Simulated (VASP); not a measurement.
```xyz
2
Lattice="0.0000 2.2978 2.2059 2.2059 0.0000 2.2059 2.2059 2.2978 0.0000" Properties=species:S:1:pos:R:3 pbc="T T T"
Zr     0.0000     0.0000     0.0000
N      2.2059     2.2978     2.2059
```

These are PBE GGA, VASP's PBE PAW potentials (set 64) (plane waves; VASP) values and carry that method's errors. Settings: 600 eV cut-off, 12×12×12 Γ-centred mesh, first-order Methfessel-Paxton smearing of 0.10 eV, potentials Zr_sv N.

Give the stress tensor in GPa (positive for a compressed cell).

```
33.60   0.00   0.00
 0.00   8.85   0.00
 0.00   0.00  33.60
```
The pressure is its mean diagonal, 25.35 GPa.

The compound is ZrN in the rock salt structure. This cell was strained or had an atom moved on purpose. The electron count is odd and the run is not spin-polarised, which forces a metal.
